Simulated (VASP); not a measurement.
# CaI2 (P-3m1) in VASP: further runs, part 2 of 2

VASP 6.6.1. The steps go on from the part before.

## (3) Single point, PBEsol

File INCAR:

```
SYSTEM = CaI2
PREC     = Accurate       ! precision mode
ENCUT    = 500            ! plane-wave cutoff, eV
EDIFF    = 1E-6           ! SCF threshold, eV
ISMEAR   = 0              ! smearing method
SIGMA    = 0.05           ! smearing width, eV
LREAL    = .FALSE.        ! projectors in reciprocal space
LASPH    = .TRUE.         ! aspherical terms in the spheres
NELM     = 120            ! most SCF steps
ALGO     = Normal         ! electronic algorithm
ISIF     = 2              ! what is computed and relaxed
LWAVE    = .FALSE.        ! write WAVECAR
LCHARG   = .FALSE.        ! write CHGCAR
GGA      = PS             ! functional
NBANDS   = 19             ! bands
GGA_COMPAT= .FALSE.
```

File KPOINTS:

```
Automatic mesh
0
G
  10 10 6
  0 0 0
```

File POSCAR:

```
CaI2
1.0
    4.4240998270      0.0000000000      0.0000000000
   -2.2120499135      3.8313828390      0.0000000000
    0.0000000000      0.0000000000      7.1369912304
Ca I
1 2
Direct
    0.0000000000      0.0000000000      0.0000000000
    0.3333333333      0.6666666667      0.2520000000
    0.6666666667      0.3333333333      0.7480000000
```

Potentials or basis: VASP PAW PBE potentials, release 64 (Ca_sv, I).

Command:

```
> cat potpaw_PBE.64/Ca_sv/POTCAR potpaw_PBE.64/I/POTCAR > POTCAR
> mpirun -np 1 vasp_std > vasp.out
```

OUTCAR:

```text
SYSTEM = CaI2
   PREC = Accurate
   ENCUT = 500
   EDIFF = 1E-6
   ISMEAR = 0
   LREAL = .FALSE.
   LASPH = .TRUE.
   NELM = 120
   ISIF = 2
   GGA = PS

 ion  position               nearest neighbor table
   1  0.000  0.000  0.000-   2 3.12   3 3.12   2 3.12   3 3.12   3 3.12   2 3.12
   2  0.333  0.667  0.252-   1 3.12   1 3.12   1 3.12
   3  0.667  0.333  0.748-   1 3.12   1 3.12   1 3.12

  LATTYP: Found a hexagonal cell.
 ALAT       =     4.4240998270
 C/A-ratio  =     1.6132075472

  Lattice vectors:

 A1 = (   4.4240998270,   0.0000000000,   0.0000000000)
 A2 = (  -2.2120499135,   3.8313828390,   0.0000000000)
 A3 = (   0.0000000000,   0.0000000000,   7.1369912304)

Analysis of symmetry for initial positions (statically):
=====================================================================
 Subroutine PRICEL returns:
 Original cell was already a primitive cell.

 Routine SETGRP: Setting up the symmetry group for a
 hexagonal supercell.

 Subroutine GETGRP returns: Found 12 space group operations
 (whereof 12 operations were pure point group operations)
 out of a pool of 24 trial point group operations.

The static configuration has the point symmetry D_3d.

Analysis of symmetry for dynamics (positions and initial velocities):
=====================================================================
 Subroutine PRICEL returns:
 Original cell was already a primitive cell.

 Routine SETGRP: Setting up the symmetry group for a
 hexagonal supercell.

 Subroutine GETGRP returns: Found 12 space group operations
 (whereof 12 operations were pure point group operations)
 out of a pool of 24 trial point group operations.

The dynamic configuration has the point symmetry D_3d.

 Subroutine INISYM returns: Found 12 space group operations
 (whereof 12 operations are pure point group operations),
 and found     1 'primitive' translations

----------------------------------------------------------------------------------------

                                     Primitive cell

  volume of cell :     120.9750

  direct lattice vectors                    reciprocal lattice vectors
     4.424099827  0.000000000  0.000000000     0.226034683  0.130501185  0.000000000
    -2.212049914  3.831382839  0.000000000     0.000000000  0.261002370  0.000000000
     0.000000000  0.000000000  7.136991230     0.000000000  0.000000000  0.140115066

  length of vectors
     4.424099827  4.424099827  7.136991230     0.261002370  0.261002370  0.140115066

  position of ions in fractional coordinates (direct lattice)
     0.000000000  0.000000000  0.000000000
     0.333333333  0.666666667  0.252000000
     0.666666667  0.333333333  0.748000000

  ion indices of the primitive-cell ions
   primitive index   ion index
                 1           1
                 2           2
                 3           3

----------------------------------------------------------------------------------------

 KPOINTS: Automatic mesh

Automatic generation of k-mesh.
 Grid dimensions read from file:
 generate k-points for:   10   10    6

 Generating k-lattice:

  Cartesian coordinates                     Fractional coordinates (reciprocal lattice)
     0.022603468  0.013050118  0.000000000     0.100000000 -0.000000000  0.000000000
     0.000000000  0.026100237  0.000000000     0.000000000  0.100000000  0.000000000
     0.000000000  0.000000000  0.023352511     0.000000000  0.000000000  0.166666667

  Length of vectors
     0.026100237  0.026100237  0.023352511

  Shift w.r.t. Gamma in fractional coordinates (k-lattice)
     0.000000000  0.000000000  0.000000000

 Subroutine IBZKPT returns following result:
 ===========================================

 Found     72 irreducible k-points:

 Following reciprocal coordinates:
            Coordinates               Weight
  0.000000  0.000000  0.000000      1.000000
  0.100000 -0.000000  0.000000      6.000000
  0.200000 -0.000000  0.000000      6.000000
  0.300000  0.000000  0.000000      6.000000
  0.400000 -0.000000  0.000000      6.000000
  0.500000  0.000000  0.000000      3.000000
[... 16 lines left out ...]
  0.000000  0.400000  0.166667      6.000000
  0.500000  0.000000  0.166667      6.000000
 [... further k-points ...]
   k-points           NKPTS =     72   k-points in BZ     NKDIM =     72   number of bands    NBANDS=     19
   number of dos      NEDOS =    301   number of ions     NIONS =      3
   total plane-waves  NPLWV =  55296
   dimension x,y,z NGX =    32 NGY =   32 NGZ =   54
   dimension x,y,z NGXF=    64 NGYF=   64 NGZF=  108
   ions per type =               1   2
   NGX,Y,Z   is equivalent  to a cutoff of  12.02, 12.02, 12.58 a.u.
   NGXF,Y,Z  is equivalent  to a cutoff of  24.05, 24.05, 25.16 a.u.
 SYSTEM =  CaI2
   PREC   = accura    normal or accurate (medium, high low for compatibility)
   ISTART =      0    job   : 0-new  1-cont  2-samecut
   ICHARG =      2    charge: 1-file 2-atom 10-const
   ISPIN  =      1    spin polarized calculation?
   LNONCOLLINEAR =      F non collinear calculations
   LSORBIT =      F    spin-orbit coupling
   LASPH  =      T    aspherical Exc in radial PAW
   ENCUT  =  500.0 eV  36.75 Ry    6.06 a.u.   8.07  8.07 13.01*2*pi/ulx,y,z
   NELM   =    120;   NELMIN=  2; NELMDL= -5     # of ELM steps
   EDIFF  = 0.1E-05   stopping-criterion for ELM
   LREAL  =      F    real-space projection
   EDIFFG = 0.1E-04   stopping-criterion for IOM
   NSW    =      0    number of steps for IOM
   IBRION =     -1    ionic relax: 0-MD 1-quasi-New 2-CG
   NFREE  =      0    steps in history (QN), initial steepest desc. (CG)
   ISIF   =      2    stress and relaxation
   ISYM   =      2    0-nonsym 1-usesym 2-fastsym
   POTIM  = 0.5000    time-step for ionic-motion
   TEBEG  =    0.0;   TEEND  =   0.0 temperature during run
   PSTRESS=    0.0 pullay stress
   NELECT =      24.0000    total number of electrons
   NUPDOWN=      -1.0000    fix difference up-down
   EMIN   =  10.00;   EMAX   =-10.00  energy-range for DOS
   EFERMI =   0.00;   METHOD = LEGACY
   ISMEAR =     0;   SIGMA  =   0.05  broadening in eV -4-tet -1-fermi 0-gaus
   EFERMI_NEDOS =   21; number of points for ismear=-14 and -15
   IALGO  =     38    algorithm
   IMIX   =      4    mixing-type and parameters
     AMIX     =   0.40;   BMIX     =  1.00
     AMIX_MAG =   1.60;   BMIX_MAG =  1.00
  volume/ion in A,a.u.               =      40.32       272.13
  Fermi-wavevector in a.u.,A,eV,Ry     =   0.954802  1.804314 12.403711  0.911647
  Thomas-Fermi vector in A             =   2.083582
   LORBIT       =      0    0 simple, 1 ext, 2 COOP (PROOUT), +10 PAW based schemes
   GGA     = PS    functional components
   LHFCALC =     F    Hartree Fock is set to
   AEXX    =    0.0000 exact exchange contribution
   IVDW    =     0    specifies the selected vdW correction
   LEPSILON=     F    determine dielectric tensor
   LRPA    =     F    only Hartree local field effects (RPA)
 non-spin polarized calculation
 Gauss-broadening in eV      SIGMA  =   0.05
  energy-cutoff  :      500.00
  volume of cell :      120.97
 maximum number of plane-waves:      3089
   NGX = 17   NGY = 17   NGZ = 27

 number of electron      23.9999997 magnetization

 Free energy of the ion-electron system (eV)
  ---------------------------------------------------
  ext. energy  EPLUGINS =         0.00000000
  ---------------------------------------------------
  free energy    TOTEN  =       -10.50438912 eV

  energy without entropy =      -10.50438912  energy(sigma->0) =      -10.50438912

 E-fermi :   1.5539     XC(G=0):  -8.0328

 val. band max:        1.3523164757   @ k =   0.0000   0.0000   0.0000
 cond. band min:       4.8271677920   @ k =   0.5000   0.0000   0.0000
 fundamental gap:      3.4748513163
 Fermi energy:         1.5538674371

 k-point     1 :       0.0000    0.0000    0.0000
  band No.  band energies     occupation
      1     -38.1852      2.00000
      2     -19.2952      2.00000
      3     -19.2656      2.00000
      4     -19.2656      2.00000
      5     -10.1253      2.00000
      6      -9.6497      2.00000
[... 11 lines left out ...]
     18       6.8348      0.00000
     19       6.8348      0.00000
[... 485 lines left out ...]
 k-point    24 :       0.5000    0.0000    0.1667
  band No.  band energies     occupation
      1     -38.1831      2.00000
      2     -19.3136      2.00000
      3     -19.2806      2.00000
      4     -19.2752      2.00000
      5      -9.6773      2.00000
      6      -9.6329      2.00000
[... 11 lines left out ...]
     18       7.5212      0.00000
     19       7.7462      0.00000

 [... further k-points ...]

------------------------ aborting loop because EDIFF is reached ----------------------------------------

  FORCE on cell =-STRESS in cart. coord.  units (eV):
  Direction    XX          YY          ZZ          XY          YZ          ZX
  --------------------------------------------------------------------------------------
  -------------------------------------------------------------------------------------
  Total       -0.1299567     -0.1299567     -0.3498000      0.0000000      0.0000000      0.0000000
  in kB       -1.7211300     -1.7211300     -4.6327061      0.0000000      0.0000000      0.0000000
  external PRESSURE =      -2.6916554 kB  Pullay stress =       0.0000000 kB

 VOLUME and BASIS-vectors are now :
 -----------------------------------------------------------------------------
  energy-cutoff  :      500.00
  volume of cell :      120.97
      direct lattice vectors                 reciprocal lattice vectors
     4.424099827  0.000000000  0.000000000     0.226034683  0.130501185  0.000000000
    -2.212049914  3.831382839  0.000000000     0.000000000  0.261002370  0.000000000
     0.000000000  0.000000000  7.136991230     0.000000000  0.000000000  0.140115066

 POSITION                                       TOTAL-FORCE (eV/Angst)
 -----------------------------------------------------------------------------------
      0.00000      0.00000      0.00000        -0.000000      0.000000      0.000000
     -0.00000      2.55426      1.79852        -0.000000      0.000000     -0.101485
      2.21205      1.27713      5.33847         0.000000      0.000000      0.101485
 -----------------------------------------------------------------------------------
    total drift:                               -0.000000     -0.000000     -0.000000

  FREE ENERGIE OF THE ION-ELECTRON SYSTEM (eV)
  ---------------------------------------------------
  free  energy   TOTEN  =       -10.5043891193 eV

  energy  without entropy=      -10.5043891193  energy(sigma->0) =      -10.50438912
```

It took 2.1 min on 1 thread of Intel Xeon 8481C, shared host; peak memory 0.33 GiB.

Results:

* Free energy: -10.5044 eV
* Pressure: -0.3 GPa
* Largest force: 0.101 eV/Å
* Band gap on the k mesh: 3.47 eV (least direct gap 4.18 eV)

Forces in eV/Å, atoms in the order of the input:
```
Ca   0.000  0.000  0.000
I    0.000  0.000 -0.101
I    0.000  0.000  0.101
```

Caveat: the PAW data sets were made with another functional, which shifts forces and pressure a little; spin-orbit coupling is left out, which moves the levels of the heavy elements. A k mesh can miss the band edges.
